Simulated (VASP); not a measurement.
# BiC2H6I in VASP: notebook

The runs below take BiC2H6I through single point, with PBE.

Everything below comes from runs of VASP 6.6.1. Logs are shortened: lines on timing, memory, paths and dates and some standing lists are left out, and cuts for length are marked.

## 1. The cell of the first run

The cell holds a molecule in a box, 10 atoms: a = 13.580 Å, b = 13.790 Å, c = 11.290 Å, α = 90.00°, β = 90.00°, γ = 90.00°.

## 2. Single point, PBE

Input file INCAR:

```
ALGO     = Normal         # electronic algorithm
EDIFF    = 1E-6           # SCF threshold, eV
ENCUT    = 520            # plane-wave cutoff, eV
GGA      = PE             # functional
ISIF     = 2              # what is computed and relaxed
ISMEAR   = 0              # smearing method
LASPH    = True           # aspherical terms in the spheres
LCHARG   = False          # write CHGCAR
LREAL    = False          # projectors in reciprocal space
LWAVE    = False          # write WAVECAR
NBANDS   = 29             # bands
NELM     = 100            # most SCF steps
PREC     = Accurate       # precision mode
SIGMA    = 0.01           # smearing width, eV
```

Input file KPOINTS:

```
k-points
0
Gamma
  1 1 1
```

Input file POSCAR:

```
BiH6C2I
1.0
   13.5800000000      0.0000000000      0.0000000000
    0.0000000000     13.7900000000      0.0000000000
    0.0000000000      0.0000000000     11.2900000000
Bi C H I
1 2 6 1
Direct
    0.4806008800      0.4799318300      0.6012143500
    0.6250125200      0.4834960100      0.4939548300
    0.4115508100      0.6048861500      0.4939566000
    0.6073851300      0.4893328500      0.3985828200
    0.6682695100      0.5473828900      0.5232214300
    0.6668387300      0.4161008000      0.5115013300
    0.4254941100      0.5927694000      0.3985845900
    0.3313696600      0.6068738200      0.5115039900
    0.4461178200      0.6737150100      0.5232232100
    0.3905243000      0.3263234200      0.4675234700
```

Potentials or basis: VASP PAW PBE potentials, release 64 (Bi_d, C, H, I).

Started as:

```bash
cat potpaw_PBE.64/Bi_d/POTCAR potpaw_PBE.64/C/POTCAR potpaw_PBE.64/H/POTCAR potpaw_PBE.64/I/POTCAR > POTCAR
mpirun -np 1 vasp_gam > vasp.out
```

OUTCAR:

```text
EDIFF = 1E-6
   ENCUT = 520
   GGA = PE
   ISIF = 2
   ISMEAR = 0
   LASPH = True
   LREAL = False
   NELM = 100
   PREC = Accurate

 ion  position               nearest neighbor table
   1  0.481  0.480  0.601-   2 2.31   3 2.31  10 2.87
   2  0.625  0.483  0.494-   4 1.11   6 1.11   5 1.11   1 2.31
   3  0.412  0.605  0.494-   7 1.11   8 1.11   9 1.11   1 2.31
   4  0.607  0.489  0.399-   2 1.11
   5  0.668  0.547  0.523-   2 1.11
   6  0.667  0.416  0.512-   2 1.11
   7  0.425  0.593  0.399-   3 1.11
   8  0.331  0.607  0.512-   3 1.11
   9  0.446  0.674  0.523-   3 1.11
  10  0.391  0.326  0.468-   1 2.87

  LATTYP: Found a simple orthorhombic cell.
 ALAT       =    11.2900000000
 B/A-ratio  =     1.2028343667
 C/A-ratio  =     1.2214348981

  Lattice vectors:

 A1 = (   0.0000000000,   0.0000000000,  11.2900000000)
 A2 = (  13.5800000000,   0.0000000000,   0.0000000000)
 A3 = (   0.0000000000,  13.7900000000,   0.0000000000)

Analysis of symmetry for initial positions (statically):
=====================================================================
 Subroutine PRICEL returns:
 Original cell was already a primitive cell.

 Routine SETGRP: Setting up the symmetry group for a
 simple orthorhombic supercell.

 Subroutine GETGRP returns: Found  1 space group operations
 (whereof  1 operations were pure point group operations)
 out of a pool of  8 trial point group operations.

The static configuration has the point symmetry C_1 .

Analysis of symmetry for dynamics (positions and initial velocities):
=====================================================================
 Subroutine PRICEL returns:
 Original cell was already a primitive cell.

 Routine SETGRP: Setting up the symmetry group for a
 simple orthorhombic supercell.

 Subroutine GETGRP returns: Found  1 space group operations
 (whereof  1 operations were pure point group operations)
 out of a pool of  8 trial point group operations.

The dynamic configuration has the point symmetry C_1 .

 Subroutine INISYM returns: Found  1 space group operations
 (whereof  1 operations are pure point group operations),
 and found     1 'primitive' translations

----------------------------------------------------------------------------------------

                                     Primitive cell

[... 88 lines left out ...]
   ISIF   =      2    stress and relaxation
   ISYM   =      2    0-nonsym 1-usesym 2-fastsym
   POTIM  = 0.5000    time-step for ionic-motion
   TEBEG  =    0.0;   TEEND  =   0.0 temperature during run
   PSTRESS=    0.0 pullay stress
   NELECT =      36.0000    total number of electrons
   NUPDOWN=      -1.0000    fix difference up-down
   EMIN   =  10.00;   EMAX   =-10.00  energy-range for DOS
   EFERMI =   0.00;   METHOD = LEGACY
   ISMEAR =     0;   SIGMA  =   0.01  broadening in eV -4-tet -1-fermi 0-gaus
   EFERMI_NEDOS =   21; number of points for ismear=-14 and -15
   IALGO  =     38    algorithm
   IMIX   =      4    mixing-type and parameters
     AMIX     =   0.40;   BMIX     =  1.00
     AMIX_MAG =   1.60;   BMIX_MAG =  1.00
  volume/ion in A,a.u.               =     211.43      1426.77
  Fermi-wavevector in a.u.,A,eV,Ry     =   0.421169  0.795894  2.413446  0.177383
  Thomas-Fermi vector in A             =   1.383828
   LORBIT       =      0    0 simple, 1 ext, 2 COOP (PROOUT), +10 PAW based schemes
   GGA     = PE    functional components
   LHFCALC =     F    Hartree Fock is set to
   AEXX    =    0.0000 exact exchange contribution
   IVDW    =     0    specifies the selected vdW correction
   LEPSILON=     F    determine dielectric tensor
   LRPA    =     F    only Hartree local field effects (RPA)
 non-spin polarized calculation
 Gauss-broadening in eV      SIGMA  =   0.01
  energy-cutoff  :      520.00
  volume of cell :     2114.26
 maximum number of plane-waves:     28459
 NGX is ok and might be reduce to   108
   NGX = 51   NGY = 51   NGZ = 41

 number of electron      36.0000002 magnetization

 Free energy of the ion-electron system (eV)
  ---------------------------------------------------
  ext. energy  EPLUGINS =         0.00000000
  ---------------------------------------------------
  free energy    TOTEN  =       -45.03966937 eV

  energy without entropy =      -45.03966937  energy(sigma->0) =      -45.03966937

 E-fermi :  -5.2781     XC(G=0):  -1.0504

 val. band max:       -5.3804870561   @ k =   0.0000   0.0000   0.0000
 cond. band min:      -2.1806061692   @ k =   0.0000   0.0000   0.0000
 fundamental gap:      3.1998808869
 Fermi energy:        -5.2781197130

 k-point     1 :       0.0000    0.0000    0.0000
  band No.  band energies     occupation
      1     -26.8770      2.00000
      2     -26.8075      2.00000
      3     -26.7502      2.00000
      4     -26.6653      2.00000
      5     -26.6100      2.00000
      6     -17.2613      2.00000
[... 21 lines left out ...]
     28       1.0991      0.00000
     29       1.2252      0.00000

------------------------ aborting loop because EDIFF is reached ----------------------------------------

  FORCE on cell =-STRESS in cart. coord.  units (eV):
  Direction    XX          YY          ZZ          XY          YZ          ZX
  --------------------------------------------------------------------------------------
  -------------------------------------------------------------------------------------
  Total       -1.4871764     -1.5906292     -1.3847640     -0.0783355     -0.0634896     -0.0375872
  in kB       -1.1269771     -1.2053732     -1.0493694     -0.0593624     -0.0481122     -0.0284835
  external PRESSURE =      -1.1272399 kB  Pullay stress =       0.0000000 kB

 VOLUME and BASIS-vectors are now :
 -----------------------------------------------------------------------------
  energy-cutoff  :      520.00
  volume of cell :     2114.26
      direct lattice vectors                 reciprocal lattice vectors
    13.580000000  0.000000000  0.000000000     0.073637703  0.000000000  0.000000000
     0.000000000 13.790000000  0.000000000     0.000000000  0.072516316  0.000000000
     0.000000000  0.000000000 11.290000000     0.000000000  0.000000000  0.088573959

 POSITION                                       TOTAL-FORCE (eV/Angst)
 -----------------------------------------------------------------------------------
      6.52656      6.61826      6.78771         0.054273      0.094759     -0.340635
      8.48767      6.66741      5.57675         0.096478     -0.020646     -0.055457
      5.58886      8.34138      5.57677        -0.064707      0.073225     -0.054901
      8.24829      6.74790      4.50000         0.054843     -0.024895      0.345096
      9.07510      7.54841      5.90717        -0.194814     -0.270813     -0.098049
      9.05567      5.73803      5.77485        -0.196163      0.304636     -0.055873
      5.77821      8.17429      4.50002        -0.049194      0.034984      0.345052
      4.50000      8.36879      5.77488         0.362035     -0.017950     -0.055688
      6.05828      9.29053      5.90719        -0.138271     -0.304057     -0.098471
      5.30332      4.50000      5.27834         0.075521      0.130757      0.068926
 -----------------------------------------------------------------------------------
    total drift:                                0.000196      0.000189     -0.000255

  FREE ENERGIE OF THE ION-ELECTRON SYSTEM (eV)
  ---------------------------------------------------
  free  energy   TOTEN  =       -45.0396693684 eV

  energy  without entropy=      -45.0396693684  energy(sigma->0) =      -45.03966937
```

OSZICAR:

```text
N       E                     dE             d eps       ncg     rms          rms(c)
DAV:   1     0.275419033270E+03    0.27542E+03   -0.11175E+04    74   0.767E+02
DAV:   2     0.227550212295E+02   -0.25266E+03   -0.24494E+03    92   0.179E+02
DAV:   3    -0.443211938263E+02   -0.67076E+02   -0.66623E+02    68   0.800E+01
[... 18 lines left out ...]
DAV:  22    -0.450396599152E+02   -0.11784E-04   -0.43278E-07    47   0.222E-03    0.539E-04
DAV:  23    -0.450396663261E+02   -0.64110E-05   -0.21985E-07    50   0.142E-03    0.625E-04
DAV:  24    -0.450396681709E+02   -0.18448E-05   -0.48362E-08    47   0.884E-04    0.151E-04
DAV:  25    -0.450396691898E+02   -0.10189E-05   -0.42048E-08    50   0.671E-04    0.225E-04
DAV:  26    -0.450396693684E+02   -0.17862E-06   -0.91713E-11    47   0.435E-04
   1 F= -.45039669E+02 E0= -.45039669E+02  d E =-.174337E-47
```

stdout:

```text
POSCAR found type information on POSCAR BiC H I
 POSCAR found :  4 types and      10 ions
 scaLAPACK will be used
 LDA part: xc-table for (Slater+PW92), standard interpolation
 POSCAR, INCAR and KPOINTS ok, starting setup
 FFT: planning ... GRIDC
 FFT: planning ... GRID_SOFT
 FFT: planning ... GRID
 WAVECAR not read
 entering main loop
```

It took 2.1 min on 1 thread of AMD EPYC 9R45 (Zen 5), shared host; peak memory 1.6 GiB.

What came out:

* Free energy: -45.0397 eV
* Largest force: 0.367 eV/Å
* Gap between the frontier levels: 3.20 eV

Forces on the atoms (eV/Å):
```
Bi   0.054  0.095 -0.341
C    0.096 -0.021 -0.055
C   -0.065  0.073 -0.055
H    0.055 -0.025  0.345
H   -0.195 -0.271 -0.098
H   -0.196  0.305 -0.056
H   -0.049  0.035  0.345
H    0.362 -0.018 -0.056
H   -0.138 -0.304 -0.098
I    0.076  0.131  0.069
```

Levels at points of the mesh, in eV from the valence-band top:
| k point | band 16 | band 17 | band 18 | band 19 | band 20 | band 21 |
| --- | --- | --- | --- | --- | --- | --- |
| (0.00, 0.00, 0.00) | -0.83 | -0.19 | 0.00 | 3.20 | 4.51 | 4.90 |

Caveat: spin-orbit coupling is left out, which moves the levels of the heavy elements.

## 3. Single point, PBE, non-collinear spin, zero start, spin-orbit coupling

Input file INCAR:

```
SYSTEM = BiH6C2I
PREC     = Accurate       ! precision mode
ENCUT    = 520            ! plane-wave cutoff, eV
EDIFF    = 1E-7           ! SCF threshold, eV
ISMEAR   = 0              ! smearing method
SIGMA    = 0.01           ! smearing width, eV
LREAL    = .FALSE.        ! projectors in reciprocal space
LASPH    = .TRUE.         ! aspherical terms in the spheres
NELM     = 150            ! most SCF steps
ALGO     = Normal         ! electronic algorithm
ISIF     = 2              ! what is computed and relaxed
LWAVE    = .FALSE.        ! write WAVECAR
LCHARG   = .FALSE.        ! write CHGCAR
MAGMOM   = 0 0 0 0 0 0 0 0 0 0 0 0 0 0 0 0 0 0 0 0 0 0 0 0 0 0 0 0 0 0 ! initial moments
LORBIT   = 11             ! projections on sites
LSORBIT  = .TRUE.         ! spin-orbit coupling
GGA_COMPAT= .FALSE.      
LORBMOM  = .TRUE.       
GGA      = PE             ! functional
NBANDS   = 56             ! bands
```

Input file KPOINTS:

```
Automatic mesh
0
G
  1 1 1
  0 0 0
```

POSCAR is that of step 2.

Potentials or basis: VASP PAW PBE potentials, release 64 (Bi_d, C, H, I).

Started as:

```bash
cat potpaw_PBE.64/Bi_d/POTCAR potpaw_PBE.64/C/POTCAR potpaw_PBE.64/H/POTCAR potpaw_PBE.64/I/POTCAR > POTCAR
mpirun -np 1 vasp_ncl > vasp.out
```

OUTCAR:

```text
SYSTEM = BiH6C2I
   PREC = Accurate
   ENCUT = 520
   EDIFF = 1E-7
   ISMEAR = 0
   LREAL = .FALSE.
   LASPH = .TRUE.
   NELM = 150
   ISIF = 2
   LORBIT = 11
   LSORBIT = .TRUE.
   GGA = PE

 ion  position               nearest neighbor table
   1  0.481  0.480  0.601-   2 2.31   3 2.31  10 2.87
   2  0.625  0.483  0.494-   4 1.11   6 1.11   5 1.11   1 2.31
   3  0.412  0.605  0.494-   7 1.11   8 1.11   9 1.11   1 2.31
   4  0.607  0.489  0.399-   2 1.11
   5  0.668  0.547  0.523-   2 1.11
   6  0.667  0.416  0.512-   2 1.11
   7  0.425  0.593  0.399-   3 1.11
   8  0.331  0.607  0.512-   3 1.11
   9  0.446  0.674  0.523-   3 1.11
  10  0.391  0.326  0.468-   1 2.87

  LATTYP: Found a simple orthorhombic cell.
 ALAT       =    11.2900000000
 B/A-ratio  =     1.2028343667
 C/A-ratio  =     1.2214348981

  Lattice vectors:

 A1 = (   0.0000000000,   0.0000000000,  11.2900000000)
 A2 = (  13.5800000000,   0.0000000000,   0.0000000000)
 A3 = (   0.0000000000,  13.7900000000,   0.0000000000)

Analysis of symmetry for initial positions (statically):
=====================================================================
 Subroutine PRICEL returns:
 Original cell was already a primitive cell.

 Routine SETGRP: Setting up the symmetry group for a
 simple orthorhombic supercell.

 Subroutine GETGRP returns: Found  1 space group operations
 (whereof  1 operations were pure point group operations)
 out of a pool of  8 trial point group operations.

The static configuration has the point symmetry C_1 .

Analysis of symmetry for dynamics (positions and initial velocities):
=====================================================================
 Subroutine PRICEL returns:
 Original cell was already a primitive cell.

 Routine SETGRP: Setting up the symmetry group for a
 simple orthorhombic supercell.

[... 318 lines left out ...]
     0.0000000    -0.1790161    -0.1595865
    -0.1790161     0.0000000    -0.1751383
    -0.1595865    -0.1751383     0.0000000
 l=   2
     0.0000000    -0.0130826     0.0000000    -0.0132142    -0.0532982
    -0.0130826     0.0000000    -0.0396223    -0.0124457    -0.0130056
     0.0000000    -0.0396223     0.0000000    -0.0396695     0.0000000
    -0.0132142    -0.0124457    -0.0396695     0.0000000    -0.0130594
    -0.0532982    -0.0130056     0.0000000    -0.0130594     0.0000000
 l=   3
     0.0000000     0.0000000     0.0000000     0.0000000     0.0000000     0.0000000     0.0000000
     0.0000000     0.0000000     0.0000000     0.0000000     0.0000000     0.0000000     0.0000000
     0.0000000     0.0000000     0.0000000     0.0000000     0.0000000     0.0000000     0.0000000
     0.0000000     0.0000000     0.0000000     0.0000000     0.0000000     0.0000000     0.0000000
[... 169 lines left out ...]
 l=   2
     0.0000000     0.0000121     0.0000000     0.0000065     0.0000179
     0.0000121     0.0000000     0.0000208     0.0000075     0.0000092
     0.0000000     0.0000208     0.0000000     0.0000052     0.0000000
     0.0000065     0.0000075     0.0000052     0.0000000     0.0000030
     0.0000179     0.0000092     0.0000000     0.0000030     0.0000000
 l=   3
     0.0000000     0.0000000     0.0000000     0.0000000     0.0000000     0.0000000     0.0000000
     0.0000000     0.0000000     0.0000000     0.0000000     0.0000000     0.0000000     0.0000000
     0.0000000     0.0000000     0.0000000     0.0000000     0.0000000     0.0000000     0.0000000
     0.0000000     0.0000000     0.0000000     0.0000000     0.0000000     0.0000000     0.0000000
     0.0000000     0.0000000     0.0000000     0.0000000     0.0000000     0.0000000     0.0000000
     0.0000000     0.0000000     0.0000000     0.0000000     0.0000000     0.0000000     0.0000000
     0.0000000     0.0000000     0.0000000     0.0000000     0.0000000     0.0000000     0.0000000

 total charge

# of ion       s       p       d       tot
------------------------------------------
    1        1.508   1.357   9.944  12.809
    2        0.836   1.698   0.000   2.534
    3        0.836   1.698   0.000   2.534
    4        0.626   0.044   0.000   0.670
    5        0.625   0.043   0.000   0.668
    6        0.626   0.044   0.000   0.670
    7        0.626   0.044   0.000   0.670
    8        0.626   0.044   0.000   0.670
    9        0.625   0.043   0.000   0.668
   10        1.511   2.765   0.009   4.284
--------------------------------------------------
tot          8.445   7.778   9.953  26.176

 magnetization (x)

# of ion       s       p       d       tot
------------------------------------------
    1       -0.000   0.000  -0.000  -0.000
    2        0.000  -0.000   0.000  -0.000
    3        0.000  -0.000   0.000  -0.000
    4        0.000  -0.000   0.000   0.000
    5        0.000  -0.000   0.000   0.000
    6        0.000   0.000   0.000   0.000
    7        0.000  -0.000   0.000   0.000
    8        0.000  -0.000   0.000   0.000
    9       -0.000   0.000   0.000  -0.000
   10        0.000   0.000  -0.000   0.000
--------------------------------------------------
tot         -0.000  -0.000  -0.000  -0.000

 magnetization (y)

# of ion       s       p       d       tot
------------------------------------------
    1        0.000  -0.000   0.000   0.000
    2        0.000   0.000   0.000   0.000
    3        0.000   0.000   0.000   0.000
    4        0.000  -0.000   0.000   0.000
    5        0.000  -0.000   0.000   0.000
    6        0.000  -0.000   0.000   0.000
    7        0.000   0.000   0.000   0.000
    8       -0.000   0.000   0.000  -0.000
    9       -0.000   0.000   0.000  -0.000
   10       -0.000   0.000  -0.000   0.000
--------------------------------------------------
tot          0.000   0.000   0.000   0.000

 magnetization (z)

# of ion       s       p       d       tot
------------------------------------------
    1       -0.000   0.000  -0.000   0.000
    2       -0.000  -0.000   0.000  -0.000
    3       -0.000  -0.000   0.000  -0.000
    4        0.000  -0.000   0.000   0.000
    5       -0.000  -0.000   0.000  -0.000
    6        0.000  -0.000   0.000   0.000
    7        0.000  -0.000   0.000   0.000
    8       -0.000  -0.000   0.000  -0.000
    9        0.000  -0.000   0.000   0.000
   10        0.000  -0.000   0.000  -0.000
--------------------------------------------------
tot         -0.000  -0.000  -0.000  -0.000
```

OSZICAR:

```text
N       E                     dE             d eps       ncg     rms          rms(c)
[... 24 lines left out ...]
DAV:  25    -0.458609951917E+02   -0.69746E-05   -0.11239E-07   112   0.117E-03    0.209E-04
DAV:  26    -0.458609983767E+02   -0.31850E-05   -0.31909E-08    88   0.695E-04    0.171E-04
DAV:  27    -0.458609999047E+02   -0.15280E-05   -0.27405E-09   104   0.521E-04    0.108E-04
DAV:  28    -0.458610007366E+02   -0.83191E-06    0.87920E-09    88   0.414E-04    0.482E-05
DAV:  29    -0.458610010374E+02   -0.30081E-06    0.14728E-08    96   0.321E-04    0.448E-05
DAV:  30    -0.458610011538E+02   -0.11636E-06    0.18280E-08    96   0.246E-04    0.241E-05
DAV:  31    -0.458610011964E+02   -0.42630E-07    0.25165E-08    96   0.169E-04
   1 F= -.45861001E+02 E0= -.45861001E+02  d E =-.495174E-60  mag=    -0.0000     0.0000    -0.0000
```

It took 15 min on 1 thread of AMD EPYC 9R45 (Zen 5), shared host; peak memory 5.2 GiB.

Results:

```yaml
Free_energy: -45.8610 eV
Largest_force: 0.370 eV/Å
Net_moment: 0.00 μB per cell
Valence_electrons_inside_the_program's_atomic_spheres: Bi 12.81; C 2.53; H 0.67; I 4.28
```

Forces in eV/Å, atoms in the order of the input:
```
Bi   0.079  0.138 -0.276
C    0.172 -0.009 -0.085
C   -0.092  0.144 -0.084
H    0.033 -0.027  0.349
H   -0.205 -0.272 -0.091
H   -0.211  0.300 -0.046
H   -0.040  0.015  0.349
H    0.365 -0.033 -0.045
H   -0.134 -0.314 -0.092
I    0.033  0.058  0.021
```

Moments on the atoms (μB; x, y, z):
```
Bi  0.00 0.00 0.00
C   0.00 0.00 0.00
C   0.00 0.00 0.00
H   0.00 0.00 0.00
H   0.00 0.00 0.00
H   0.00 0.00 0.00
H   0.00 0.00 0.00
H   0.00 0.00 0.00
H   0.00 0.00 0.00
I   0.00 0.00 0.00
```
